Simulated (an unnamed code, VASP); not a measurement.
**ZnS in two plane-wave programs**

One calculation is typed for both programs; each brings its own data sets. How far apart do they land? The cell is generated by rule, not measured, and may not be a known phase. The structure shown is the end of the unnamed-code relaxation below.

Main program and level: unnamed code; plane waves, with VASP 6.6.1 beside it; LDA.

### Step 1. Set-up

It takes space group R3m (No. 160, trigonal). Conventional cell: a = 3.854 Å, b = 3.854 Å, c = 9.006 Å, α = 90.00°, β = 90.00°, γ = 120.00°. Zn has 4 S at 2.30 to 2.33 Å nearest. S has 4 Zn at 2.30 to 2.33 Å nearest. Farther neighbours and most contacts between anions are not listed.

### Step 2. The unnamed code: relaxation, LDA

The unnamed code runs on its default PAW (the set named soft_2) files.

This run makes the geometry at which the two programs are then compared.

input.yaml

```yaml
crystal:
  lattice:
    - [3.854, 0.0, 0.0]
    - [-1.927, 3.3376619062, 0.0]
    - [0.0, 0.0, 9.439217304]
  atoms:
    - { symbol: Zn, position: [0.0, 0.0, 0.0] }
    - { symbol: S, position: [0.0, 0.0, 0.25] }
    - { symbol: Zn, position: [0.3333333333, 0.6666666667, 0.3333333333] }
    - { symbol: S, position: [0.3333333333, 0.6666666667, 0.5833333333] }
    - { symbol: Zn, position: [0.6666666667, 0.3333333333, 0.6666666667] }
    - { symbol: S, position: [0.6666666667, 0.3333333333, 0.9166666667] }
kpoints:
  mp_grid: { grid: [8, 8, 4] }
scf:
  occupations: { method: fixed }
  max_iter: 120
hamiltonian:
  xc: lda
output: {}
relax:
  f_tol: 0.01
  max_steps: 40
  cell: { fix: [a, b, angles] }
```

Launch:

```console
> dft run input.yaml --threads 4 --pin off --max-ram 10240MiB --backend cpu --events-out ev --progress --plain --runs-dir out
```

Numbers of over 12 decimals in the logs are rounded to 6 here.

What it wrote:

```text
Engine: dft, x86_64-unknown-linux-gnu
Pseudopotentials: kind: paw
Pseudopotential: Zn, paw, valence charge 12, recommended cutoff 420 eV (normal), Zn.paw
Pseudopotential: S, paw, valence charge 6, recommended cutoff 420 eV (normal), S.paw
Functional definition: SPW92
  exchange = slater_x
  correlation = pw_c
Crystal: 6 atoms, lattice volume = 121.420 Å³
Basis set: ecut = 420 eV, 2323 PW (Γ)
Bands: 33, of which v1, the nominal top of the filled ones, is band 27 counted from 1 (26 counted from 0)
Symmetry: 18 space group operations
Space group: R3m (ITA 160), of the structure as read, at distance tolerance 5.0e-5 Å
k-points: 35 of 256 (time reversal used)
Non-local potential: Zn, projectors of the file, l = 0: 2, l = 1: 2, l = 2: 3, l = 3: 1
Non-local potential: S, projectors of the file, l = 0: 2, l = 1: 2, l = 2: 2
PAW form: soft (Blöchl's): semilocal exchange-correlation on the pseudo side does not see the compensation charge
PAW frozen core: Zn, regenerated for the run's functional, and the local potential with it (the file was generated under x = pbe(κ = 0.804, μ = 0.219515), c = pbe(β = 0.066725))
PAW frozen core: S, regenerated for the run's functional, and the local potential with it (the file was generated under x = pbe(κ = 0.804, μ = 0.219515), c = pbe(β = 0.066725))
PAW one-centre angular grid: Zn, 590 points (default); XC on 64 Gauss nodes
PAW one-centre angular grid: S, 110 points (default); XC on 64 Gauss nodes
Initial density: superposition of atomic densities (neutral atoms: chi_scale 0, normalization atom), corrected by the library's trained network
Initial wavefunctions: pseudopotential atomic-orbital guess
Functional: x = slater, c = lda
SCF iter   1: F=—  HF=-12352.132186 eV  |F-HF|=—  |Δ(HF+E_count)|=         —  Δρ=7.28e-3  dr2=6.52e-2  ethr=1.77e-3  ⟨swp⟩=5.0  Hψ=4196  notcnv=0  defer=116
preconditioner: auto → Resta (q_TF=auto, 2.384 Å⁻¹)  ε∞=6.7  [insulator: Δε(μ)=1.670 eV  Ē_g=10.417 eV  n_scr=36 (ndim 8)  ℏωp=24.8 eV  f_vac=0.032  ε∞_Penn≈6.7]
SCF iter   2: F=—  HF=-12352.116390 eV  |F-HF|=—  |Δ(HF+E_count)|=   1.58e-2  Δρ=3.28e-3  dr2=1.51e-2  ethr=1.21e-4  ⟨swp⟩=3.0  Hψ=2414  notcnv=0  defer=135
SCF iter   3: F=—  HF=-12352.113021 eV  |F-HF|=—  |Δ(HF+E_count)|=   3.37e-3  Δρ=1.99e-3  dr2=2.57e-3  ethr=2.80e-5  ⟨swp⟩=2.0  Hψ=1971  notcnv=0  defer=100
automatic band count: iteration 3 solves 32 bands in place of 33: the levels show a gap, and the empty bands left out lie too high to hold charge; the band table lists the bands solved (type scf.n_extra_bands for more)
SCF iter   4: F=—  HF=-12352.111713 eV  |F-HF|=—  |Δ(HF+E_count)|=   1.31e-3  Δρ=4.85e-4  dr2=2.31e-4  ethr=4.77e-6  ⟨swp⟩=2.0  Hψ=2013  notcnv=0  defer=100
SCF iter   5: F=—  HF=-12352.111702 eV  |F-HF|=—  |Δ(HF+E_count)|=   1.09e-5  Δρ=9.23e-5  dr2=1.55e-5  ethr=4.27e-7  ⟨swp⟩=2.0  Hψ=2043  notcnv=0  defer=26
SCF iter   6: F=—  HF=-12352.111709 eV  |F-HF|=—  |Δ(HF+E_count)|=   6.51e-6  Δρ=3.14e-5  dr2=1.14e-6  ethr=2.87e-8  ⟨swp⟩=2.1  Hψ=2040  notcnv=0  defer=23
SCF iter   7: F=-12352.111709 eV  HF=-12352.111709 eV  |F-HF|=1.43e-8  |Δ(HF+E_count)|=   3.89e-7  Δρ=4.13e-6  dr2=1.82e-8  ethr=1.85e-10  ⟨swp⟩=2.8  Hψ=4764  notcnv=0
SCF 1 converged in 7 iterations: F = -12352.111709 eV  dr2 = 1.82e-8
  greatest PAW one-centre occupation: 0.984 electrons in one spin orbital (limit 2), on the Zn atom at site 4 (counted from 0), in its partial waves of l = 2
relax step   1: F+E_penalty+E_count = -12352.11170895 eV  Δ(F+E_penalty+E_count) = +0.000e0 eV  max|allowed force component| = 4.046e-4 eV/Å  Δτ_max = 0.0000 Å  P = -6.124 GPa  Ω = 121.420 Å³  fix = [a, b, alpha, beta, gamma]  reactions: a -6.128, b -6.128 GPa  (7 SCF iters, dr2 threshold 1.00e-7 eV, accepted)
[...]
relax step   2: F+E_penalty+E_count = -12352.21266274 eV  Δ(F+E_penalty+E_count) = -1.010e-1 eV  max|allowed force component| = 2.565e-2 eV/Å  Δτ_max = 0.0198 Å  P = -4.039 GPa  Ω = 117.427 Å³  energy of the carried Pulay correction = +1.071e-3 eV  fix = [a, b, alpha, beta, gamma]  reactions: a -5.084, b -5.084 GPa  (6 SCF iters, dr2 threshold 6.00e-7 eV, accepted)
[...]
relax step   3: F+E_penalty+E_count = -12352.22223767 eV  Δ(F+E_penalty+E_count) = -9.575e-3 eV  max|allowed force component| = 6.489e-3 eV/Å  Δτ_max = 0.0067 Å  P = -3.003 GPa  Ω = 115.714 Å³  energy of the carried Pulay correction = +1.541e-3 eV  fix = [a, b, alpha, beta, gamma]  reactions: a -4.603, b -4.603 GPa  (6 SCF iters, dr2 threshold 6.00e-7 eV, accepted)
[...]
relax step   4: F+E_penalty+E_count = -12352.22227880 eV  Δ(F+E_penalty+E_count) = -4.113e-5 eV  max|allowed force component| = 5.045e-4 eV/Å  Δτ_max = 0.0003 Å  P = -3.092 GPa  Ω = 115.852 Å³  energy of the carried Pulay correction = +1.503e-3 eV  fix = [a, b, alpha, beta, gamma]  reactions: a -4.639, b -4.639 GPa  (4 SCF iters, dr2 threshold 9.67e-8 eV, accepted)
[...]
relax step   5: F+E_penalty+E_count = -12352.22085279 eV  Δ(F+E_penalty+E_count) = +1.426e-3 eV  max|allowed force component| = 8.121e-4 eV/Å  Δτ_max = 0.0000 Å  P = -3.092 GPa  Ω = 115.852 Å³  fix = [a, b, alpha, beta, gamma]  reactions: a -4.638, b -4.638 GPa  stress off target by 1.35e-3 GPa on what of the cell is left free  SCF on the basis re-selected at this cell (its energy is not comparable with the rows above)  (6 SCF iters)
basis re-selected at this cell: Δ(F+E_penalty+E_count) = +1.426e-3 eV, ΔP = -0.000 GPa vs the last step (what re-selecting the basis moved, of the pressure what is left beyond the Pulay correction that the steps carried, after the strain that the cell walked since its last selection, with what the two solves' SCF thresholds leave and, on support functions, any second-order correction that the steps lacked; it is no m [...]
SCF converged after 6 iterations
Free energy (F): -12352.220853 eV
Harris-Foulkes:  -12352.220853 eV  (|F-HF|=1.82e-12)
Internal energy: -12352.220853 eV  (E = F + TS)
E sigma→0 (E₀):  -12352.220853 eV
Fermi energy:    5.932908 eV
--- Per-component energies (eV) ---
  E_band       = 6.103152
  E_kinetic    = 717.419408
  E_local      = -6094.505647  (includes V_loc(G=0)·N_el)
  E_nonlocal   = 1938.735900
  E_hartree    = 2539.914240
  E_xc         = -695.781147
  E_vxc        = -424.412383  (∫ρ·V_xc dr)
  E_paw        = -6975.451212  (= ΣΔE_a)
  E_vpaw       = -1210.961767  (= ΣTr[D̂ρ^β])
  E_aug_tail   = -0.001082  (compensation charges beyond the density's cutoff)
  E_ewald      = -3787.682328
  E_core_change = 5.131017  (= ΣΔE_core)
  E_smearing   = -0.000000  (= −TS)
  E_closure    = 0.000000  (closes the sum)
  Σ components = -12352.220853   (vs F -12352.220853, Δ=0.00e0)
--- Forces (eV/Å), atoms counted from 1 ---
  atom   1  Zn    -0.00000000     0.00000000    -0.00081212
  atom   2  S      0.00000000    -0.00000000     0.00081213
  atom   3  Zn     0.00000000     0.00000000    -0.00081212
  atom   4  S      0.00000000    -0.00000000     0.00081213
  atom   5  Zn     0.00000000     0.00000000    -0.00081212
  atom   6  S      0.00000000    -0.00000000     0.00081213
  max |Σ_I F_I| component: 3.60e-8 eV/Å
--- Stress (GPa, compression-positive) ---
       -4.637837       0.000000      -0.000000
       -0.000000      -4.637837      -0.000000
       -0.000000      -0.000000      -0.001346
  P = ⅓ Tr σ = -3.0923 GPa (-30.923 kbar)
--- Relaxed structure (4 steps of the walk, 4 accepted, 1 SCFs on fresh bases) ---
  F+E_penalty+E_count = -12352.22085279 eV   max|allowed force component| = 8.121e-4 eV/Å   (the final SCF, on the basis selected at the relaxed cell)
  cell:  # Å, volume = 115.8519 Å³
    - [3.854000, 0, 0]
    - [-1.927000, 3.337662, 0]
    - [0, 0, 9.006356]
  atoms:
    - { symbol: Zn, position: [-8.695591063770287e-19, 0, -0.00276946] }
    - { symbol: S, position: [8.695591063770289e-19, 0, 0.252769] }
    - { symbol: Zn, position: [0.333333, 0.666667, 0.330564] }
    - { symbol: S, position: [0.333333, 0.666667, 0.586103] }
    - { symbol: Zn, position: [0.666667, 0.333333, 0.663897] }
    - { symbol: S, position: [0.666667, 0.333333, 0.919436] }
```

Elapsed: 6.7 s, on 4 threads of Intel Xeon 6975P-C (Granite Rapids), shared host; peak memory 0.48 GiB.

### Step 3. VASP: single point, LDA

The same cell, functional (in two slightly different forms) and mesh now go to VASP, with its own data sets.

Lines of VASP's logs that name or quote its potential files are left out.

INCAR

```
SYSTEM = ZnS
PREC = Accurate
ENCUT = 500
EDIFF = 1E-06
NELM = 120
ISMEAR = 0
SIGMA = 0.01
LREAL = .FALSE.
ALGO = Normal
GGA = CA
NBANDS = 33
LORBIT = 11
LWAVE = .FALSE.
LCHARG = .FALSE.
ISIF = 2
LASPH = .TRUE.
GGA_COMPAT = .FALSE.
EFERMI = MIDGAP
KPAR = 2
```

POSCAR

```
ZnS
1.0
    3.8540000000      0.0000000000      0.0000000000
   -1.9270000000      3.3376619062      0.0000000000
    0.0000000000      0.0000000000      9.0063557082
Zn S
3 3
Direct
    0.0000000000      0.0000000000      0.9972305391
    0.3333333333      0.6666666667      0.3305638724
    0.6666666667      0.3333333333      0.6638972058
    0.0000000000      0.0000000000      0.2527694609
    0.3333333333      0.6666666667      0.5861027942
    0.6666666667      0.3333333333      0.9194361276
```

KPOINTS

```
Automatic mesh
0
Gamma
8 8 4
0 0 0
```

PAW data sets: Zn and S (LDA family, release 64).

Launch:

```console
> mpirun -np 2 vasp_std
```

What it wrote:

```text
[banner, memory and clock lines left out]
running    2 mpi-ranks, on    1 nodes
 distrk:  each k-point on    1 cores,    2 groups
 distr:  one band on    1 cores,    1 groups

 POSCAR found type information on POSCAR ZnS
 POSCAR found :  2 types and       6 ions
 LDA part: xc-table for (Slater(with rela. corr.)+CA(PZ))
 , standard interpolation
 POSCAR, INCAR and KPOINTS ok, starting setup
 FFT: planning ... GRIDC
 FFT: planning ... GRID_SOFT
 FFT: planning ... GRID
 WAVECAR not read
 entering main loop
       N       E                     dE             d eps       ncg     rms          rms(c)
DAV:   1     0.396669809274E+03    0.39667E+03   -0.25364E+04  2310   0.194E+03
DAV:   2     0.205191677076E+02   -0.37615E+03   -0.36667E+03  2359   0.411E+02
DAV:   3    -0.243560307071E+02   -0.44875E+02   -0.44459E+02  2731   0.139E+02
DAV:   4    -0.258073139298E+02   -0.14513E+01   -0.14478E+01  2800   0.253E+01
DAV:   5    -0.258324562934E+02   -0.25142E-01   -0.25128E-01  2819   0.336E+00    0.124E+01
DAV:   6    -0.245511258220E+02    0.12813E+01   -0.30499E+00  3281   0.446E+01    0.945E+00
DAV:   7    -0.245857912012E+02   -0.34665E-01   -0.30616E+00  2436   0.860E+00    0.341E+00
DAV:   8    -0.245351600749E+02    0.50631E-01   -0.18630E-01  2992   0.378E+00    0.936E-01
DAV:   9    -0.245334609046E+02    0.16992E-02   -0.42474E-02  3110   0.232E+00    0.324E-01
DAV:  10    -0.245335417634E+02   -0.80859E-04   -0.13368E-03  2844   0.436E-01    0.194E-01
DAV:  11    -0.245335745031E+02   -0.32740E-04   -0.14895E-04  3183   0.958E-02    0.555E-02
DAV:  12    -0.245335712825E+02    0.32206E-05   -0.12165E-05  3001   0.453E-02    0.127E-02
DAV:  13    -0.245335714440E+02   -0.16154E-06   -0.11552E-06  1652   0.732E-03
   1 F= -.24533571E+02 E0= -.24533571E+02  d E =0.000000E+00
```

From OUTCAR (step 3):

```text
ion  position               nearest neighbor table
   1  0.000  0.000  0.997-   4 2.30   6 2.33   6 2.33   6 2.33
   2  0.333  0.667  0.331-   5 2.30   4 2.33   4 2.33   4 2.33
   3  0.667  0.333  0.664-   6 2.30   5 2.33   5 2.33   5 2.33
   4  0.000  0.000  0.253-   1 2.30   2 2.33   2 2.33   2 2.33
   5  0.333  0.667  0.586-   2 2.30   3 2.33   3 2.33   3 2.33
   6  0.667  0.333  0.919-   3 2.30   1 2.33   1 2.33   1 2.33

  LATTYP: Found a hexagonal cell.
 ALAT       =     3.8540000000
 C/A-ratio  =     2.3368852382

 Subroutine GETGRP returns: Found  6 space group operations
 (whereof  6 operations were pure point group operations)

The static configuration has the point symmetry C_3v.

 Found     35 irreducible k-points:

   k-points           NKPTS =     35   k-points in BZ     NKDIM =     35   number of bands    NBANDS=     33

   dimension x,y,z NGX =    28 NGY =   28 NGZ =   70
   dimension x,y,z NGXF=    56 NGYF=   56 NGZF=  140

   ENCUT  =  500.0 eV  36.75 Ry    6.06 a.u.   7.03  7.03 16.42*2*pi/ulx,y,z

   NELECT =      54.0000    total number of electrons

 k-points in reciprocal lattice and weights: Automatic mesh
   0.00000000  0.00000000  0.00000000       0.004
   0.12500000  0.00000000  0.00000000       0.023
   0.25000000  0.00000000  0.00000000       0.023
   0.37500000  0.00000000  0.00000000       0.023
   0.50000000  0.00000000  0.00000000       0.012
   0.12500000  0.12500000  0.00000000       0.023
   0.25000000  0.12500000  0.00000000       0.047
   0.37500000  0.12500000  0.00000000       0.047
   0.25000000  0.25000000  0.00000000       0.023
[...]
0.25000000  0.25000000  0.50000000       0.023
   0.37500000  0.25000000  0.50000000       0.023

 average (electrostatic) potential at core
       1 -37.3212       2 -37.3212       3 -37.3212       4 -89.0438       5 -89.0438
       6 -89.0438

 E-fermi :   3.1753

 k-point     1 :       0.0000    0.0000    0.0000
  band No.  band energies     occupation
    ...
     23       1.2779      2.00000
     24       1.2779      2.00000
     25       2.0533      2.00000
     26       2.0533      2.00000
     27       2.2755      2.00000
     28       4.0751      0.00000
     29       5.1173      0.00000
     30       5.1173      0.00000
     31       8.1739      0.00000
     32       8.1739      0.00000
    ...

 k-point     2 :       0.1250    0.0000    0.0000
  band No.  band energies     occupation
    ...
     23       0.8575      2.00000
     24       1.0408      2.00000
     25       1.3282      2.00000
     26       1.8351      2.00000
     27       2.1138      2.00000
     28       4.9429      0.00000
     29       5.7741      0.00000
     30       5.8516      0.00000
     31       8.0673      0.00000
     32       8.1706      0.00000
    ...

 k-point     3 :       0.2500    0.0000    0.0000
  band No.  band energies     occupation
    ...
     23       0.1057      2.00000
     24       0.2852      2.00000
     25       1.0841      2.00000
     26       1.3670      2.00000
     27       1.6561      2.00000
     28       5.8507      0.00000
     29       5.9527      0.00000
     30       6.6822      0.00000
     31       7.4768      0.00000
     32       8.2728      0.00000
    ...

  Total       -3.1856714     -3.1856714      0.1716606      0.0000000      0.0000000      0.0000000
  in kB      -44.0563395    -44.0563395      2.3739857      0.0000000      0.0000000      0.0000000
  external PRESSURE =     -28.5795644 kB  Pullay stress =       0.0000000 kB

  energy-cutoff  :      500.00
  volume of cell :      115.85
      direct lattice vectors                 reciprocal lattice vectors
     3.854000000  0.000000000  0.000000000     0.259470680  0.149805467  0.000000000
    -1.927000000  3.337661906  0.000000000     0.000000000  0.299610934  0.000000000
     0.000000000  0.000000000  9.006355708     0.000000000  0.000000000  0.111032701

 POSITION                                       TOTAL-FORCE (eV/Angst)
 -----------------------------------------------------------------------------------
      0.00000      0.00000      8.98141         0.000000      0.000000     -0.003892
     -0.00000      2.22511      2.97718         0.000000      0.000000     -0.003892
      1.92700      1.11255      5.97929         0.000000      0.000000     -0.003892
      0.00000      0.00000      2.27653        -0.000000     -0.000000      0.003892
     -0.00000      2.22511      5.27865        -0.000000     -0.000000      0.003892
      1.92700      1.11255      8.28077        -0.000000     -0.000000      0.003892
 -----------------------------------------------------------------------------------
    total drift:                               -0.000002     -0.000001     -0.000959

  FREE ENERGIE OF THE ION-ELECTRON SYSTEM (eV)
  ---------------------------------------------------
  free  energy   TOTEN  =       -24.5335714440 eV

  energy  without entropy=      -24.5335714440  energy(sigma->0) =      -24.53357144

 total charge
# of ion       s       p       d       tot
------------------------------------------
    1        0.539   0.504   9.800  10.843
    2        0.539   0.504   9.800  10.843
    3        0.539   0.504   9.800  10.843
    4        1.314   2.422   0.000   3.736
    5        1.314   2.422   0.000   3.736
    6        1.314   2.422   0.000   3.736
--------------------------------------------------
tot          5.558   8.777  29.400  43.735

[... 3 further parts left out ...]
```

The gap is read on the k-mesh alone, so it is an upper bound where the band edges lie off the mesh.

### Step 4. Side by side

Known differences besides the potentials themselves: the two LDA forms differ slightly; fixed occupations in the unnamed code, narrow Gaussian smearing in VASP; the cutoff is 420 eV in the unnamed code and 500 eV in VASP; VASP's log shows a relativistic correction to its local exchange, the unnamed code's none; the unnamed code's pressure holds a Pulay correction, VASP's none. Total energies have different zeros and are not compared.

The two programs side by side:

| quantity | unnamed code | VASP | difference |
| --- | --- | --- | --- |
| pressure (GPa) | -3.09 | -2.86 | -0.23 |
| gap on the k mesh (eV) | 1.769 | 1.800 | -0.030 |

The largest component of a force difference here is 3 meV/Å. A gap on the mesh is an upper bound, since the band edges may lie between its points.

### Step 5. Summary of results

| Property | Result |
| --- | --- |
| difference in gap on the k mesh (single point, LDA) | -0.030 eV |

**Reading.** The difference in gap on the k mesh is -0.030 eV (single point, LDA), within the 0.08 eV picked in this series as the mark of a large difference. Such differences can come from data sets, numerical settings and the points named under the comparisons, not from the functional's error against experiment.

[Lines on the potential files, build, host, timing and source positions are cut from VASP's logs without a mark.]

[Logs are printed without paths, hosts, clocks, repeated set-up lines and the standing remarks that a program may print on its own settings, such as how far it seeks lower states.]

[Hosts, paths, dates, database ids (printed as entryN), source tags and the programs' standing remarks are cut or masked in the printed files.]

[VASP runs that did not converge can be left out without a line of their own.]
